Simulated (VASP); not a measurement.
Here is the system:

```xyz
12
Lattice="6.2083 0.0000 0.0000 0.0000 3.7877 0.0000 0.0000 0.0000 24.7139" Properties=species:S:1:pos:R:3 pbc="T T T"
Zn     0.0000     0.0000    16.1839
Zn     3.1042     1.8938    15.0905
Zn     0.0000     1.8938    12.9036
Zn     3.1042     0.0000    11.8102
Zn     6.2083     0.0000     9.6234
Zn     3.1042     1.8938     8.5300
S      2.3281     0.0000    16.1839
S      5.4323     1.8938    15.0905
S      2.3281     1.8938    12.9036
S      5.4323     0.0000    11.8102
S      2.3281     0.0000     9.6234
S      5.4323     1.8938     8.5300
```

All values below come from PBEsol GGA, VASP's PBE PAW potentials (set 64) (plane waves; VASP 6.6.1). Settings: PREC = Normal, EDIFF = 1E-5, 400 eV cut-off, 4×5×1 Γ-centred mesh, Gaussian smearing of 0.050 eV, potentials Zn S.

### Question
The ions are relaxed. Predict the relaxed structure.

### Answer

```xyz
12
Lattice="6.2083 0.0000 0.0000 0.0000 3.7877 0.0000 0.0000 0.0000 24.7139" Properties=species:S:1:pos:R:3 pbc="T T T"
Zn     0.2818     0.0000    15.6437
Zn     2.9924     1.8938    15.1940
Zn     6.1352     1.8938    12.8406
Zn     3.0310     0.0000    11.8733
Zn     6.0965     0.0000     9.5199
Zn     3.3860     1.8938     9.0702
S      2.3680     0.0000    16.3306
S      5.3652     1.8938    15.0675
S      2.2585     1.8938    12.9433
S      5.3627     0.0000    11.7706
S      2.2610     0.0000     9.6463
S      5.4721     1.8938     8.3832
```

### Question
How much energy does the relaxation gain?

### Answer
The energy (σ→0) changes by -92.1 meV/atom, in 20 ionic steps.

The cell is a thin slab with vacuum, built from ZnS (wurtzite, the high-temperature form): (100) face.
